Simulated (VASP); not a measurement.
The input files of a VASP run:

POSCAR:
```
Te2Pd
1
    4.0700900000     0.0000000000     0.0000000000
   -2.0350450000     3.5248010000     0.0000000000
    0.0000000000     0.0000000000     5.2330800000
Te Pd
2 1
Direct
  0.3333330000   0.6666670000   0.2610900000
  0.6666670000   0.3333330000   0.7389100000
  0.0000000000   0.0000000000   0.0000000000
```

**KPOINTS**
```
Automatic mesh
0
Gamma
7 7 5
0 0 0
```

INCAR:
```
SYSTEM = Te2Pd
PREC = Accurate
ENCUT = 400
EDIFF = 1E-6
NELM = 3
ALGO = Normal
LREAL = .FALSE.
LASPH = .TRUE.
ISMEAR = 1
SIGMA = 0.1
GGA = PE
LMAXMIX = 4
LWAVE = .FALSE.
LCHARG = .FALSE.
ISIF = 2
```

POTCAR, in this order: Te Pd (PBE.64 set). Program: vasp_std.

The resulting files:

### standard output
```
 POSCAR found type information on POSCAR TePd
 POSCAR found :  2 types and       3 ions
 Reading from existing POTCAR
 Reading from existing POTCAR
 LDA part: xc-table for (Slater+PW92), standard interpolation
 POSCAR, INCAR and KPOINTS ok, starting setup
 WAVECAR not read
 entering main loop
       N       E                     dE             d eps       ncg     rms          rms(c)
DAV:   1     0.954674616413E+02    0.95467E+02   -0.79490E+03   960   0.997E+02
DAV:   2    -0.913774588103E+01   -0.10461E+03   -0.10246E+03  1233   0.204E+02
DAV:   3    -0.126606084396E+02   -0.35229E+01   -0.35023E+01  1107   0.415E+01

 -----------------------------------------------------------------------------
|                                                                             |
|           W    W    AA    RRRRR   N    N  II  N    N   GGGG   !!!           |
|           W    W   A  A   R    R  NN   N  II  NN   N  G    G  !!!           |
|           W    W  A    A  R    R  N N  N  II  N N  N  G       !!!           |
|           W WW W  AAAAAA  RRRRR   N  N N  II  N  N N  G  GGG   !            |
|           WW  WW  A    A  R   R   N   NN  II  N   NN  G    G                |
|           W    W  A    A  R    R  N    N  II  N    N   GGGG   !!!           |
|                                                                             |
|     The electronic self-consistency was not achieved in the given           |
|     number of steps (NELM). The forces and other quantities evaluated       |
|     might not be reliable so examine the results carefully. If you find     |
|     spurious results, we suggest increasing NELM, if you were close to      |
|     convergence or switching to a different ALGO or adjusting the           |
|     density mixing parameters otherwise.                                    |
|                                                                             |
 -----------------------------------------------------------------------------

   1 F= -.12660608E+02 E0= -.12660186E+02  d E =-.126875E-02
```

**OUTCAR**
```
------------------------ aborting loop EDIFF was not reached (unconverged)  ----------------------------
  FORCE on cell =-STRESS in cart. coord.  units (eV):
  Direction    XX          YY          ZZ          XY          YZ          ZX
  --------------------------------------------------------------------------------------
  Total      -10.3749962    -10.3749942     -9.8431149      0.0000000      0.0000000      0.0000000
  in kB     -221.4127057   -221.4126635   -210.0618317      0.0000000      0.0000000      0.0000000
  external PRESSURE =    -217.6290670 kB  Pullay stress =       0.0000000 kB
  volume of cell :       75.08
      direct lattice vectors                 reciprocal lattice vectors
     4.070090000  0.000000000  0.000000000     0.245694813  0.141851980  0.000000000
    -2.035045000  3.524801000  0.000000000     0.000000000  0.283703959  0.000000000
     0.000000000  0.000000000  5.233080000     0.000000000  0.000000000  0.191092053
  FREE ENERGIE OF THE ION-ELECTRON SYSTEM (eV)
  ---------------------------------------------------
  free  energy   TOTEN  =       -12.6606084396 eV

  energy  without entropy=      -12.6593396898  energy(sigma->0) =      -12.66018552
```
(Selected blocks of OUTCAR.)

**Question.** Read input and log: which fault does this run have?
(A) NELM is too small, so the electronic loop ends before EDIFF is met
(B) POTCAR lists the elements in another order than POSCAR
(C) POTIM is too large for the ionic optimiser
(D) a hybrid functional was run with ALGO = VeryFast

**Answer.** A, NELM is too small, so the electronic loop ends before EDIFF is met. The run did not converge; its last values are not results. Against the sound run, the energy per atom (σ→0) drops by 0.054 eV/atom; the pressure falls by 22.93 GPa.

To mend it, set NELM = 100.

The mended run (PBE GGA, plane waves, VASP's PBE PAW potentials (set 64)) converges, and its OSZICAR ends with
```
   1 F= -.12498976E+02 E0= -.12499025E+02  d E =0.148224E-03
```

The structure comes from a computed database's Te2Pd entry (P-3m1); how it stands against other phases isn't given here. The cell was not relaxed at this level.
